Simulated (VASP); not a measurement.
Energy against volume of NbC (rock salt). All values below come from optB86b-vdW, VASP's PBE PAW potentials (set 64) (plane waves; VASP). Settings: 520 eV cut-off, 14×14×14 Γ-centred mesh, first-order Methfessel-Paxton smearing of 0.10 eV, potentials Nb_sv C.

```json
[
 {"V (Å³/atom)": "10.841", "E (eV/atom)": "-8.49546"},
 {"V (Å³/atom)": "11.176", "E (eV/atom)": "-8.50600"},
 {"V (Å³/atom)": "11.511", "E (eV/atom)": "-8.49710"},
 {"V (Å³/atom)": "11.847", "E (eV/atom)": "-8.47161"}
]
```

Q: Fit these four points and predict the energy of the run at 10.505 Å³/atom.

A: A cubic in V^(−2/3), the third-order Birch-Murnaghan form, passes through the four points with V0 = 11.18 Å³/atom and B0 = 309 GPa, and gives -8.4619 eV/atom there. The run gave -8.4622 eV/atom, -0.3 meV/atom from the fit; all five points give B0 = 308 GPa.

The compound is NbC in the rock salt structure. It was relaxed first.
